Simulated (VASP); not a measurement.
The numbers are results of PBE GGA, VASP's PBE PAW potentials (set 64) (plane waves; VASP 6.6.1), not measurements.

A VASP calculation is set up with these files.

File KPOINTS:
```
Automatic mesh
0
Gamma
5 4 1
0 0 0
```

INCAR:
```
# general
SYSTEM   =  MgSe(110) slab
PREC     =  Normal
ENCUT    =  400   # plane-wave cut-off (eV)
LREAL    =  .FALSE.
LASPH    =  .TRUE.   # aspherical one-centre terms

# electronic loop
EDIFF    =  1E-5   # SCF stop (eV)
NELM     =  100   # most electronic steps
NELMIN   =  4
ALGO     =  Normal   # blocked Davidson
LMAXMIX  =  4   # l cut-off of mixed one-centre charges

# smearing
ISMEAR   =  0   # Gaussian
SIGMA    =  0.05

# functional
GGA      =  PE   # PBE

# ions
IBRION   =  2
NSW      =  50   # most ionic steps
ISIF     =  2   # forces and stress, cell fixed
EDIFFG   =  -0.03   # ionic stop

# output
LWAVE    =  .TRUE.
LCHARG   =  .FALSE.

# other
LDIPOL   =  .TRUE.
IDIPOL   =  3
DIPOL    =  0.5 0.5 0.5
```

POSCAR:
```
MgSe(110) slab
1
    3.8919606526     0.0000000000     0.0000000000
    0.0000000000     5.5040635752    -0.0000000000
   -0.0000000000    -0.0000000000    30.6888963885
Mg Se
8 8
Direct
  0.0000000000   0.0000000000   0.2780650000
  0.5000000000   0.5000000000   0.3414750000
  0.0000000000   0.0000000000   0.4048850000
  0.5000000000   0.5000000000   0.4682950000
  0.0000000000   0.0000000000   0.5317050000
  0.5000000000   0.5000000000   0.5951150000
  0.0000000000   0.0000000000   0.6585250000
  0.5000000000   0.5000000000   0.7219350000
  0.5000000000   0.0000000000   0.3414750000
  0.0000000000   0.5000000000   0.2780650000
  0.5000000000   0.0000000000   0.4682950000
  0.0000000000   0.5000000000   0.4048850000
  0.5000000000   0.0000000000   0.5951150000
  0.0000000000   0.5000000000   0.5317050000
  0.5000000000   0.0000000000   0.7219350000
  0.0000000000   0.5000000000   0.6585250000
```

POTCAR, in this order: Mg Se (PBE.64 set). Program: vasp_std.

Q: Estimate the energy per atom (σ→0), band gap (on the k-mesh).

A: 
```
Property                           Value
------------------------  --------------
energy per atom (σ→0)     -3628 meV/atom
band gap (on the k-mesh)         1.17 eV
```

File OSZICAR:
```
...
       N       E                     dE             d eps       ncg     rms          rms(c)
DAV:   1    -0.580434137439E+02   -0.37236E-02   -0.28847E-01   740   0.209E+00    0.215E-01
DAV:   2    -0.580440565418E+02   -0.64280E-03   -0.14438E-02   865   0.500E-01    0.111E-01
DAV:   3    -0.580440788558E+02   -0.22314E-04   -0.18062E-03   907   0.159E-01    0.873E-02
DAV:   4    -0.580440604555E+02    0.18400E-04   -0.10927E-04   906   0.446E-02    0.555E-02
DAV:   5    -0.580440331443E+02    0.27311E-04   -0.16718E-04   871   0.767E-02    0.256E-02
DAV:   6    -0.580440346525E+02   -0.15082E-05   -0.70870E-05   836   0.291E-02
  10 F= -.58044035E+02 E0= -.58044035E+02  d E =-.434986E-02
```

The cell is a thin slab with vacuum, built from MgSe (rock salt): (110) face.
